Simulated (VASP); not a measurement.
# AlBSb2 (P-4m2) in VASP: single point with r2SCAN

Aim: the single point of AlBSb2 with r2SCAN.

Everything below comes from runs of VASP 6.6.1. Logs are shortened: lines on timing, memory, paths and dates and some standing lists are left out, and cuts for length are marked.

## 1. The cell of the first run

The structure is tetragonal, space group P-4m2 (No. 115). The conventional cell has a = 4.006 Å, b = 4.006 Å, c = 5.880 Å, α = 90.00°, β = 90.00°, γ = 90.00°. Within 3.1 Å of B (site symmetry -4m2) lie 4 Sb at 2.37 Å. Within 3.1 Å of Sb (site symmetry 2mm) lie 2 B at 2.37 Å and 2 Al at 2.61 Å. Within 3.4 Å of Al (site symmetry -4m2) lie 4 Sb at 2.61 Å.

## 2. Single point, r2SCAN

Input file POSCAR:

```
AlBSb2
1.0
    4.0064825949      0.0000000000      0.0000000000
    0.0000000000      4.0064825949      0.0000000000
    0.0000000000      0.0000000000      5.8800653373
B Sb Al
1 2 1
Direct
    0.0000000000      0.0000000000      0.0000000000
    0.0000000000      0.5000000000      0.2148476400
    0.5000000000      0.0000000000      0.7851523600
    0.5000000000      0.5000000000      0.5000000000
```

Input file INCAR.step1:

```
ALGO = Normal ; EDIFF = 1E-5
ENCUT = 550 ; GGA = PE
GGA_COMPAT = False ; ISMEAR = -1
LASPH = True ; LCHARG = False
LREAL = False ; LWAVE = True
NBANDS = 16 ; NELM = 120
PREC = Accurate ; SIGMA = 0.02
```

Input file INCAR.step2:

```
ALGO = Normal ; EDIFF = 1E-6
ENCUT = 550 ; GGA_COMPAT = False
ISIF = 2 ; ISMEAR = -1
ISTART = 1 ; LASPH = True
LCHARG = True ; LELF = True
LMIXTAU = True ; LREAL = False
LVHAR = True ; LWAVE = False
METAGGA = R2SCAN ; NBANDS = 16
NELM = 120 ; PREC = Accurate
SIGMA = 0.02
```

Input file KPOINTS:

```
k-points
0
Gamma
  6 6 4
```

Potentials or basis: VASP PAW PBE potentials, release 64 (B, Sb, Al).

The run is started by

```console
$ cat potpaw_PBE.64/B/POTCAR potpaw_PBE.64/Sb/POTCAR potpaw_PBE.64/Al/POTCAR > POTCAR
$ cp INCAR.step1 INCAR
$ mpirun -np 1 vasp_std > vasp.out
$ cp INCAR.step2 INCAR
$ mpirun -np 1 vasp_std > vasp.out
```

OUTCAR:

```text
EDIFF = 1E-6
   ENCUT = 550
   ISIF = 2
   ISMEAR = -1
   ISTART = 1
   LASPH = True
   LREAL = False
   METAGGA = R2SCAN
   NELM = 120
   PREC = Accurate

 ion  position               nearest neighbor table
   1  0.000  0.000  0.000-   2 2.37   3 2.37   2 2.37   3 2.37
   2  0.000  0.500  0.215-   1 2.37   1 2.37   4 2.61   4 2.61
   3  0.500  0.000  0.785-   1 2.37   1 2.37   4 2.61   4 2.61
   4  0.500  0.500  0.500-   2 2.61   3 2.61   3 2.61   2 2.61

  LATTYP: Found a simple tetragonal cell.
 ALAT       =     4.0064825949
 C/A-ratio  =     1.4676378090

  Lattice vectors:

 A1 = (   4.0064825949,   0.0000000000,   0.0000000000)
 A2 = (   0.0000000000,   4.0064825949,   0.0000000000)
 A3 = (   0.0000000000,   0.0000000000,   5.8800653373)

Analysis of symmetry for initial positions (statically):
=====================================================================
 Subroutine PRICEL returns:
 Original cell was already a primitive cell.

 Routine SETGRP: Setting up the symmetry group for a
 simple tetragonal supercell.

 Subroutine GETGRP returns: Found  8 space group operations
 (whereof  8 operations were pure point group operations)
 out of a pool of 16 trial point group operations.

The static configuration has the point symmetry D_2d.

Analysis of symmetry for dynamics (positions and initial velocities):
=====================================================================
 Subroutine PRICEL returns:
 Original cell was already a primitive cell.

 Routine SETGRP: Setting up the symmetry group for a
 simple tetragonal supercell.

 Subroutine GETGRP returns: Found  8 space group operations
 (whereof  8 operations were pure point group operations)
 out of a pool of 16 trial point group operations.

The dynamic configuration has the point symmetry D_2d.

 Subroutine INISYM returns: Found  8 space group operations
 (whereof  8 operations are pure point group operations),
 and found     1 'primitive' translations

----------------------------------------------------------------------------------------

                                     Primitive cell

  volume of cell :      94.3862

  direct lattice vectors                    reciprocal lattice vectors
     4.006482595  0.000000000  0.000000000     0.249595493  0.000000000  0.000000000
     0.000000000  4.006482595  0.000000000     0.000000000  0.249595493  0.000000000
     0.000000000  0.000000000  5.880065337     0.000000000  0.000000000  0.170066137

  length of vectors
     4.006482595  4.006482595  5.880065337     0.249595493  0.249595493  0.170066137

  position of ions in fractional coordinates (direct lattice)
     0.000000000  0.000000000  0.000000000
     0.000000000  0.500000000  0.214847640
     0.500000000  0.000000000  0.785152360
     0.500000000  0.500000000  0.500000000

  ion indices of the primitive-cell ions
   primitive index   ion index
                 1           1
                 2           2
                 3           3
                 4           4

----------------------------------------------------------------------------------------

 KPOINTS: k-points

Automatic generation of k-mesh.
 Grid dimensions read from file:
 generate k-points for:    6    6    4

 Generating k-lattice:

  Cartesian coordinates                     Fractional coordinates (reciprocal lattice)
     0.041599249  0.000000000  0.000000000     0.166666667  0.000000000  0.000000000
     0.000000000  0.041599249  0.000000000     0.000000000  0.166666667  0.000000000
     0.000000000  0.000000000  0.042516534     0.000000000  0.000000000  0.250000000

  Length of vectors
     0.041599249  0.041599249  0.042516534

  Shift w.r.t. Gamma in fractional coordinates (k-lattice)
     0.000000000  0.000000000  0.000000000

 Subroutine IBZKPT returns following result:
 ===========================================

 Found     30 irreducible k-points:

 Following reciprocal coordinates:
            Coordinates               Weight
  0.000000  0.000000  0.000000      1.000000
  0.166667  0.000000  0.000000      4.000000
  0.333333  0.000000  0.000000      4.000000
  0.500000  0.000000  0.000000      2.000000
  0.166667  0.166667  0.000000      4.000000
  0.333333  0.166667  0.000000      8.000000
[... 16 lines left out ...]
  0.333333  0.000000  0.500000      4.000000
  0.500000  0.000000  0.500000      2.000000
 [... further k-points ...]
   k-points           NKPTS =     30   k-points in BZ     NKDIM =     30   number of bands    NBANDS=     16
   number of dos      NEDOS =    301   number of ions     NIONS =      4
   total plane-waves  NPLWV =  49152
   dimension x,y,z NGX =    32 NGY =   32 NGZ =   48
   dimension x,y,z NGXF=    64 NGYF=   64 NGZF=   96
   ions per type =               1   2   1
   NGX,Y,Z   is equivalent  to a cutoff of  13.28, 13.28, 13.57 a.u.
   NGXF,Y,Z  is equivalent  to a cutoff of  26.56, 26.56, 27.14 a.u.
 SYSTEM =  unknown system
   PREC   = accura    normal or accurate (medium, high low for compatibility)
   ISTART =      1    job   : 0-new  1-cont  2-samecut
   ICHARG =      0    charge: 1-file 2-atom 10-const
   ISPIN  =      1    spin polarized calculation?
   LNONCOLLINEAR =      F non collinear calculations
   LSORBIT =      F    spin-orbit coupling
   LASPH  =      T    aspherical Exc in radial PAW
   ENCUT  =  550.0 eV  40.42 Ry    6.36 a.u.   7.66  7.66 11.24*2*pi/ulx,y,z
   NELM   =    120;   NELMIN=  2; NELMDL=  0     # of ELM steps
   EDIFF  = 0.1E-05   stopping-criterion for ELM
   LREAL  =      F    real-space projection
   EDIFFG = 0.1E-04   stopping-criterion for IOM
   NSW    =      0    number of steps for IOM
   IBRION =     -1    ionic relax: 0-MD 1-quasi-New 2-CG
   NFREE  =      0    steps in history (QN), initial steepest desc. (CG)
   ISIF   =      2    stress and relaxation
   ISYM   =      2    0-nonsym 1-usesym 2-fastsym
   POTIM  = 0.5000    time-step for ionic-motion
   TEBEG  =    0.0;   TEEND  =   0.0 temperature during run
   PSTRESS=    0.0 pullay stress
   NELECT =      16.0000    total number of electrons
   NUPDOWN=      -1.0000    fix difference up-down
   EMIN   =  10.00;   EMAX   =-10.00  energy-range for DOS
   EFERMI =   0.00;   METHOD = LEGACY
   ISMEAR =    -1;   SIGMA  =   0.02  broadening in eV -4-tet -1-fermi 0-gaus
   EFERMI_NEDOS =   21; number of points for ismear=-14 and -15
   IALGO  =     38    algorithm
   IMIX   =      4    mixing-type and parameters
     AMIX     =   0.40;   BMIX     =  1.00
     AMIX_MAG =   1.60;   BMIX_MAG =  1.00
  volume/ion in A,a.u.               =      23.60       159.24
  Fermi-wavevector in a.u.,A,eV,Ry     =   0.906036  1.712159 11.169030  0.820901
  Thomas-Fermi vector in A             =   2.029675
   LORBIT       =      0    0 simple, 1 ext, 2 COOP (PROOUT), +10 PAW based schemes
   METAGGA = R2SCAN    functional components
   LHFCALC =     F    Hartree Fock is set to
   AEXX    =    0.0000 exact exchange contribution
   IVDW    =     0    specifies the selected vdW correction
   LEPSILON=     F    determine dielectric tensor
   LRPA    =     F    only Hartree local field effects (RPA)
 non-spin polarized calculation
  energy-cutoff  :      550.00
  volume of cell :       94.39
 maximum number of plane-waves:      2792
 NGX is ok and might be reduce to    32
   NGX = 15   NGY = 15   NGZ = 23

 number of electron      16.0000001 magnetization

 Free energy of the ion-electron system (eV)
  ---------------------------------------------------
  ext. energy  EPLUGINS =         0.00000000
  ---------------------------------------------------
  free energy    TOTEN  =       -64.55300897 eV

  energy without entropy =      -64.55286715  energy(sigma->0) =      -64.55293806

 E-fermi :   6.2369     XC(G=0):  -9.6962

 val. band max:        6.1679294999   @ k =   0.0000   0.0000   0.0000
 cond. band min:       6.2913471566   @ k =   0.0000   0.0000   0.0000
 fundamental gap:      0.1234176567
 Fermi energy:         6.2369147301

 k-point     1 :       0.0000    0.0000    0.0000
  band No.  band energies     occupation
      1      -6.7869      2.00000
      2      -3.6909      2.00000
      3      -1.2839      2.00000
      4       2.7125      2.00000
      5       2.7125      2.00000
      6       5.7869      2.00000
[... 8 lines left out ...]
     15      12.8439      0.00000
     16      14.5861      0.00000

 k-point     2 :       0.1667    0.0000    0.0000
  band No.  band energies     occupation
      1      -6.5580      2.00000
      2      -3.6731      2.00000
      3      -1.1723      2.00000
      4       1.7727      2.00000
      5       2.8989      2.00000
      6       4.3500      2.00000
[... 8 lines left out ...]
     15      13.6056      0.00000
     16      13.9183      0.00000

 k-point     3 :       0.3333    0.0000    0.0000
  band No.  band energies     occupation
      1      -5.9025      2.00000
      2      -3.9558      2.00000
      3      -0.8634      2.00000
      4       1.1851      2.00000
      5       2.1915      2.00000
      6       3.3818      2.00000
[... 8 lines left out ...]
     15      12.6429      0.00000
     16      13.2227      0.00000

 k-point     4 :       0.5000    0.0000    0.0000
  band No.  band energies     occupation
      1      -5.1274      2.00000
      2      -4.6592      2.00000
      3      -0.3869      2.00000
      4       0.9561      2.00000
      5       1.6032      2.00000
      6       2.4046      2.00000
[... 8 lines left out ...]
     15      12.5166      0.00000
     16      12.5766      0.00000
[... 324 lines left out ...]
 k-point    22 :       0.1667    0.0000    0.5000
  band No.  band energies     occupation
      1      -6.0804      2.00000
      2      -4.9395      2.00000
      3       0.7117      2.00000
      4       1.5514      2.00000
      5       3.2312      2.00000
      6       3.4578      2.00000
[... 8 lines left out ...]
     15      11.2842      0.00000
     16      12.3417      0.00000

 k-point    23 :       0.3333    0.0000    0.5000
  band No.  band energies     occupation
      1      -5.5080      2.00000
      2      -4.5726      2.00000
      3      -0.7386      2.00000
      4       0.1662      2.00000
      5       3.5843      2.00000
      6       3.8811      2.00000
[... 8 lines left out ...]
     15      11.9559      0.00000
     16      13.6359      0.00000

 k-point    24 :       0.5000    0.0000    0.5000
  band No.  band energies     occupation
      1      -5.0043      2.00000
      2      -4.4906      2.00000
      3      -1.2328      2.00000
      4      -0.7340      2.00000
      5       3.8015      2.00000
      6       4.3698      2.00000
[... 8 lines left out ...]
     15      12.3870      0.00000
     16      13.5808      0.00000

 [... further k-points ...]
[... 5 lines left out ...]
  --------------------------------------------------------------------------------------
  -------------------------------------------------------------------------------------
  Total        0.1457540      0.1457540      0.1519814      0.0000000      0.0000000      0.0000000
  in kB        2.4741297      2.4741297      2.5798377      0.0000000      0.0000000      0.0000000
  external PRESSURE =       2.5093657 kB  Pullay stress =       0.0000000 kB

 VOLUME and BASIS-vectors are now :
 -----------------------------------------------------------------------------
  energy-cutoff  :      550.00
  volume of cell :       94.39
      direct lattice vectors                 reciprocal lattice vectors
     4.006482595  0.000000000  0.000000000     0.249595493  0.000000000  0.000000000
     0.000000000  4.006482595  0.000000000     0.000000000  0.249595493  0.000000000
     0.000000000  0.000000000  5.880065337     0.000000000  0.000000000  0.170066137

 POSITION                                       TOTAL-FORCE (eV/Angst)
 -----------------------------------------------------------------------------------
      0.00000      0.00000      0.00000         0.000000      0.000000      0.000000
      0.00000      2.00324      1.26332         0.000000      0.000000      0.009657
      2.00324      0.00000      4.61675         0.000000      0.000000     -0.009657
      2.00324      2.00324      2.94003         0.000000     -0.000000      0.000000
 -----------------------------------------------------------------------------------
    total drift:                               -0.000000      0.000000     -0.000000

  FREE ENERGIE OF THE ION-ELECTRON SYSTEM (eV)
  ---------------------------------------------------
  free  energy   TOTEN  =       -64.5530089737 eV

  energy  without entropy=      -64.5528671540  energy(sigma->0) =      -64.55293806
```

Wall time 1.8 min (1 thread of Intel Xeon 8481C, shared host); peak memory 0.25 GiB.

Results:

```
Free energy            : -64.5530 eV
Pressure               : 0.3 GPa
Largest force          : 0.010 eV/Å
Band gap on the k mesh : 0.12 eV
```

Forces in eV/Å, atoms in the order of the input:
```
B    0.000  0.000  0.000
Sb   0.000  0.000  0.010
Sb   0.000  0.000 -0.010
Al   0.000  0.000  0.000
```

Caveat: semilocal functionals underestimate gaps, and a narrow one can read as zero; the PAW data sets were made with another functional, which shifts forces and pressure a little; spin-orbit coupling is left out, which moves the levels of the heavy elements. A k mesh can miss the band edges.
